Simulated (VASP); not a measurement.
# LaP in VASP: single point with HSE06

Aim: the single point of LaP with HSE06.

Everything below comes from runs of VASP 6.6.1. Logs are shortened: lines on timing, memory, paths and dates and some standing lists are left out, and cuts for length are marked.

### 1 The cell of the first run

The cell holds a slab with vacuum, 4 atoms: a = 4.260 Å, b = 4.260 Å, c = 28.900 Å, α = 90.00°, β = 90.00°, γ = 90.00°.

### 2 Single point, HSE06

Input file POSCAR:

```
LaP
1.0
    4.2603183566      0.0000000000      0.0000000000
    0.0000000000      4.2603183566      0.0000000000
    0.0000000000      0.0000000000     28.9000000000
La P
2 2
Direct
    0.0000000000      0.0000000000      0.4507435150
    0.5000000000      0.5000000000      0.5492564850
    0.5000000000      0.5000000000      0.4507685303
    0.0000000000      0.0000000000      0.5492314697
```

Input file INCAR.step1:

```
SYSTEM = LaP
ALGO = Normal
DIPOL = 0.5 0.5 0.500
EDIFF = 1E-5
ENCUT = 520
GGA = PE
IDIPOL = 3
ISIF = 2
ISMEAR = 0
LASPH = .True.
LCHARG = .False.
LDIPOL = .True.
LREAL = .False.
LUSENCCL = .False.
LWAVE = .True.
NBANDS = 24
NELM = 100
PREC = Accurate
SIGMA = 0.01
```

Input file INCAR.step2:

```
SYSTEM = LaP
ALGO = Normal
DIPOL = 0.5 0.5 0.500
EDIFF = 1E-6
ENCUT = 520
GGA = PE
HFSCREEN = 0.2079
IDIPOL = 3
ISIF = 2
ISMEAR = 0
ISTART = 1
LASPH = .True.
LCHARG = .False.
LDIPOL = .True.
LHFCALC = .True.
LREAL = .False.
LUSENCCL = .False.
LWAVE = .False.
NBANDS = 24
NELM = 100
PREC = Accurate
PRECFOCK = Normal
SIGMA = 0.01
```

Input file KPOINTS:

```
k-points
0
Gamma
  2 2 1
  0 0 0
```

Potentials or basis: VASP PAW PBE potentials, release 64 (La, P).

On the command line:

```
cat potpaw_PBE.64/La/POTCAR potpaw_PBE.64/P/POTCAR > POTCAR
cp INCAR.step1 INCAR
mpirun -np 1 vasp_std > vasp.out
cp INCAR.step2 INCAR
mpirun -np 1 vasp_std > vasp.out
```

OUTCAR:

```text
SYSTEM = LaP
   EDIFF = 1E-6
   ENCUT = 520
   GGA = PE
   HFSCREEN = 0.2079
   ISIF = 2
   ISMEAR = 0
   ISTART = 1
   LASPH = .True.
   LHFCALC = .True.
   LREAL = .False.
   NELM = 100
   PREC = Accurate
   PRECFOCK = Normal

 ion  position               nearest neighbor table
   1  0.000  0.000  0.451-   4 2.85   3 3.01   3 3.01   3 3.01   3 3.01
   2  0.500  0.500  0.549-   3 2.85   4 3.01   4 3.01   4 3.01   4 3.01
   3  0.500  0.500  0.451-   2 2.85   1 3.01   1 3.01   1 3.01   1 3.01
   4  0.000  0.000  0.549-   1 2.85   2 3.01   2 3.01   2 3.01   2 3.01

  LATTYP: Found a simple tetragonal cell.
 ALAT       =     4.2603183566
 C/A-ratio  =     6.7835306146

  Lattice vectors:

 A1 = (   4.2603183566,   0.0000000000,   0.0000000000)
 A2 = (   0.0000000000,   4.2603183566,   0.0000000000)
 A3 = (   0.0000000000,   0.0000000000,  28.9000000000)

Analysis of symmetry for initial positions (statically):
=====================================================================
 Subroutine PRICEL returns:
 Original cell was already a primitive cell.

 Routine SETGRP: Setting up the symmetry group for a
 simple tetragonal supercell.

 Subroutine GETGRP returns: Found 16 space group operations
 (whereof  8 operations were pure point group operations)
 out of a pool of 16 trial point group operations.

The static configuration has the point symmetry C_4v.
 The point group associated with its full space group is D_4h.

Analysis of symmetry for dynamics (positions and initial velocities):
=====================================================================
 Subroutine PRICEL returns:
 Original cell was already a primitive cell.

 Routine SETGRP: Setting up the symmetry group for a
 simple tetragonal supercell.

 Subroutine GETGRP returns: Found 16 space group operations
 (whereof  8 operations were pure point group operations)
 out of a pool of 16 trial point group operations.

The dynamic configuration has the point symmetry C_4v.
 The point group associated with its full space group is D_4h.

 Subroutine INISYM returns: Found 16 space group operations
 (whereof  8 operations are pure point group operations),
 and found     1 'primitive' translations

----------------------------------------------------------------------------------------

                                     Primitive cell

  volume of cell :     524.5440

  direct lattice vectors                    reciprocal lattice vectors
     4.260318357  0.000000000  0.000000000     0.234724243  0.000000000  0.000000000
     0.000000000  4.260318357  0.000000000     0.000000000  0.234724243  0.000000000
     0.000000000  0.000000000 28.900000000     0.000000000  0.000000000  0.034602076

  length of vectors
     4.260318357  4.260318357 28.900000000     0.234724243  0.234724243  0.034602076

  position of ions in fractional coordinates (direct lattice)
     0.000000000  0.000000000  0.450743515
     0.500000000  0.500000000  0.549256485
     0.500000000  0.500000000  0.450768530
     0.000000000  0.000000000  0.549231470

  ion indices of the primitive-cell ions
   primitive index   ion index
                 1           1
                 2           2
                 3           3
                 4           4

----------------------------------------------------------------------------------------

 KPOINTS: k-points

Automatic generation of k-mesh.
 Grid dimensions read from file:
 generate k-points for:    2    2    1

 Generating k-lattice:

  Cartesian coordinates                     Fractional coordinates (reciprocal lattice)
     0.117362121  0.000000000  0.000000000     0.500000000  0.000000000  0.000000000
     0.000000000  0.117362121  0.000000000     0.000000000  0.500000000  0.000000000
     0.000000000  0.000000000  0.034602076     0.000000000  0.000000000  1.000000000

  Length of vectors
     0.117362121  0.117362121  0.034602076

  Shift w.r.t. Gamma in fractional coordinates (k-lattice)
     0.000000000  0.000000000  0.000000000

 Subroutine IBZKPT returns following result:
 ===========================================

 Found      3 irreducible k-points:

 Following reciprocal coordinates:
            Coordinates               Weight
  0.000000  0.000000  0.000000      1.000000
  0.500000  0.000000  0.000000      2.000000
  0.500000  0.500000  0.000000      1.000000
   k-points           NKPTS =      3   k-points in BZ     NKDIM =      4   number of bands    NBANDS=     24
   number of dos      NEDOS =    301   number of ions     NIONS =      4
   total plane-waves  NPLWV = 221184
   dimension x,y,z NGX =    32 NGY =   32 NGZ =  216
   dimension x,y,z NGXF=    64 NGYF=   64 NGZF=  432
   ions per type =               2   2
   NGX,Y,Z   is equivalent  to a cutoff of  12.49, 12.49, 12.43 a.u.
   NGXF,Y,Z  is equivalent  to a cutoff of  24.97, 24.97, 24.85 a.u.
 SYSTEM =  LaP
   PREC   = accura    normal or accurate (medium, high low for compatibility)
   ISTART =      1    job   : 0-new  1-cont  2-samecut
   ICHARG =      0    charge: 1-file 2-atom 10-const
   ISPIN  =      1    spin polarized calculation?
   LNONCOLLINEAR =      F non collinear calculations
   LSORBIT =      F    spin-orbit coupling
   LASPH  =      T    aspherical Exc in radial PAW
   ENCUT  =  520.0 eV  38.22 Ry    6.18 a.u.   7.92  7.92 53.73*2*pi/ulx,y,z
   NELM   =    100;   NELMIN=  2; NELMDL=  0     # of ELM steps
   EDIFF  = 0.1E-05   stopping-criterion for ELM
   LREAL  =      F    real-space projection
   EDIFFG = 0.1E-04   stopping-criterion for IOM
   NSW    =      0    number of steps for IOM
   IBRION =     -1    ionic relax: 0-MD 1-quasi-New 2-CG
   NFREE  =      0    steps in history (QN), initial steepest desc. (CG)
   ISIF   =      2    stress and relaxation
   ISYM   =      3    0-nonsym 1-usesym 2-fastsym
   POTIM  = 0.5000    time-step for ionic-motion
   TEBEG  =    0.0;   TEEND  =   0.0 temperature during run
   PSTRESS=    0.0 pullay stress
   NELECT =      32.0000    total number of electrons
   NUPDOWN=      -1.0000    fix difference up-down
   EMIN   =  10.00;   EMAX   =-10.00  energy-range for DOS
   EFERMI =   0.00;   METHOD = LEGACY
   ISMEAR =     0;   SIGMA  =   0.01  broadening in eV -4-tet -1-fermi 0-gaus
   EFERMI_NEDOS =   21; number of points for ismear=-14 and -15
   IALGO  =     38    algorithm
   IMIX   =      1    mixing-type and parameters
     AMIX     =   0.40;   BMIX     =  1.00
     AMIX_MAG =   1.60;   BMIX_MAG =  1.00
  volume/ion in A,a.u.               =     131.14       884.95
  Fermi-wavevector in a.u.,A,eV,Ry     =   0.644462  1.217857  5.650930  0.415332
  Thomas-Fermi vector in A             =   1.711799
   LORBIT       =      0    0 simple, 1 ext, 2 COOP (PROOUT), +10 PAW based schemes
   GGA     = PE    functional components
   LHFCALC =     T    Hartree Fock is set to
   PRECFOCK=normal    Normal, Fast or Accurate (Low or Medium for compatibility)
   ENCUT4O =  -1.0   cutoff for four orbital integrals eV
   NKREDX  =     1    reduce k-point grid by
   NKREDY  =     1    reduce k-point grid by
   NKREDZ  =     1    reduce k-point grid by
   AEXX    =    0.2500 exact exchange contribution
   HFSCREEN=    0.2079 screening length (either q_TF or 0.3 A-1)
   HFSCREENC=   0.2079 screening length for correlation (either q_TF or 0.3 A-1)
   ENCUTFOCK=  -1.0 apply spherical cutoff to Coloumb kernel
   IVDW    =     0    specifies the selected vdW correction
   LEPSILON=     F    determine dielectric tensor
   LRPA    =     F    only Hartree local field effects (RPA)
 non-spin polarized calculation
 Gauss-broadening in eV      SIGMA  =   0.01
  energy-cutoff  :      520.00
  volume of cell :      524.54
 maximum number of plane-waves:     14144
 NGX is ok and might be reduce to    32
  NGX = 24; NGY = 24; NGZ =162

 dipolmoment           0.000000      0.000000      0.000000 electrons x Angstroem

 number of electron      31.9999995 magnetization

 dipolmoment           0.000000      0.000000     -0.000000 electrons x Angstroem

 Free energy of the ion-electron system (eV)
  ---------------------------------------------------
  ext. energy  EPLUGINS =         0.00000000
  ---------------------------------------------------
  free energy    TOTEN  =       -27.81714534 eV

  energy without entropy =      -27.81714534  energy(sigma->0) =      -27.81714534

 E-fermi :  -1.5663     XC(G=0):  -2.0871

 val. band max:       -1.6727914884   @ k =   0.0000   0.0000   0.0000
 cond. band min:      -1.1034150717   @ k =   0.0000   0.0000   0.0000
 fundamental gap:      0.5693764167
 Fermi energy:        -1.5663470582

 k-point     1 :       0.0000    0.0000    0.0000
  band No.  band energies     occupation
      1     -36.3823      2.00000
      2     -36.3336      2.00000
      3     -19.2957      2.00000
      4     -18.9596      2.00000
      5     -18.9150      2.00000
      6     -18.9150      2.00000
      7     -18.7696      2.00000
      8     -18.7696      2.00000
      9     -11.4705      2.00000
     10     -11.2432      2.00000
     11      -2.9585      2.00000
     12      -2.8810      2.00000
     13      -1.9612      2.00000
     14      -1.9612      2.00000
     15      -1.6728      2.00000
     16      -1.6728      2.00000
     17      -1.1034      0.00000
     18       0.0437      0.00000
     19       0.4458      0.00000
     20       1.5407      0.00000
     21       1.5407      0.00000
     22       1.5409      0.00000
     23       1.5530      0.00000
     24       2.1882      0.00000

 k-point     2 :       0.5000    0.0000    0.0000
  band No.  band energies     occupation
      1     -36.3400      2.00000
      2     -36.3400      2.00000
      3     -19.4005      2.00000
      4     -19.4005      2.00000
      5     -18.9379      2.00000
      6     -18.9379      2.00000
      7     -18.7820      2.00000
      8     -18.7820      2.00000
      9     -10.3384      2.00000
     10     -10.3384      2.00000
     11      -4.6634      2.00000
     12      -4.6634      2.00000
     13      -3.5274      2.00000
     14      -3.5274      2.00000
     15      -3.0408      2.00000
     16      -3.0408      2.00000
     17       1.5102      0.00000
     18       1.5102      0.00000
     19       2.4935      0.00000
     20       2.4935      0.00000
     21       2.5188      0.00000
     22       2.5188      0.00000
     23       2.8684      0.00000
     24       2.8684      0.00000

 k-point     3 :       0.5000    0.5000    0.0000
  band No.  band energies     occupation
      1     -36.3228      2.00000
      2     -36.3228      2.00000
      3     -19.2219      2.00000
      4     -19.2219      2.00000
      5     -19.0651      2.00000
      6     -19.0651      2.00000
      7     -19.0029      2.00000
      8     -19.0029      2.00000
      9     -11.1366      2.00000
     10     -11.1366      2.00000
     11      -2.9411      2.00000
     12      -2.9411      2.00000
     13      -2.4014      2.00000
     14      -2.4014      2.00000
     15      -2.2187      2.00000
     16      -2.2187      2.00000
     17      -0.2121      0.00000
     18      -0.2121      0.00000
     19       2.0695      0.00000
     20       2.0695      0.00000
     21       2.7448      0.00000
     22       2.7448      0.00000
     23       3.2438      0.00000
     24       3.2451      0.00000

------------------------ aborting loop because EDIFF is reached ----------------------------------------

 vacuum level on the upper side and lower side of the slab       (xc-potential included)         0.002         0.002

  FORCE on cell =-STRESS in cart. coord.  units (eV):
  Direction    XX          YY          ZZ          XY          YZ          ZX
  --------------------------------------------------------------------------------------
  -------------------------------------------------------------------------------------
  Total        0.2146990      0.2146990     -0.4301893      0.0000000      0.0000000      0.0000000
  in kB        0.6557806      0.6557806     -1.3139785      0.0000000      0.0000000      0.0000000
  external PRESSURE =      -0.0008057 kB  Pullay stress =       0.0000000 kB

 VOLUME and BASIS-vectors are now :
 -----------------------------------------------------------------------------
  energy-cutoff  :      520.00
  volume of cell :      524.54
      direct lattice vectors                 reciprocal lattice vectors
     4.260318357  0.000000000  0.000000000     0.234724243  0.000000000  0.000000000
     0.000000000  4.260318357  0.000000000     0.000000000  0.234724243  0.000000000
     0.000000000  0.000000000 28.900000000     0.000000000  0.000000000  0.034602076

 POSITION                                       TOTAL-FORCE (eV/Angst)
 -----------------------------------------------------------------------------------
      0.00000      0.00000     13.02649         0.000000      0.000000     -0.106940
      2.13016      2.13016     15.87351        -0.000000      0.000000      0.106940
      2.13016      2.13016     13.02721        -0.000000     -0.000000      0.252622
      0.00000      0.00000     15.87279         0.000000      0.000000     -0.252622
 -----------------------------------------------------------------------------------
    total drift:                               -0.000005     -0.000012      0.000035

  FREE ENERGIE OF THE ION-ELECTRON SYSTEM (eV)
  ---------------------------------------------------
  free  energy   TOTEN  =       -27.8171453367 eV

  energy  without entropy=      -27.8171453367  energy(sigma->0) =      -27.81714534

 vacuum level on the upper side and lower side of the slab         2.146         2.146
```

Run time: 72 s. Hardware: 1 × NVIDIA H100 80GB with 1 thread of AMD EPYC 7R13 (Zen 3), shared host; peak memory 1.4 GiB.

Results:

```yaml
Free_energy: -27.8171 eV
Largest_force: 0.253 eV/Å
Band_gap_on_the_k_mesh: 0.57 eV
```

Forces on the atoms (eV/Å):
```
La   0.000  0.000 -0.107
La   0.000  0.000  0.107
P    0.000  0.000  0.253
P    0.000  0.000 -0.253
```

Caveat: the k points lie up to 0.74 Å⁻¹ apart; the PAW data sets were made with another functional, which shifts forces and pressure a little; spin-orbit coupling is left out, which moves the levels of the heavy elements.
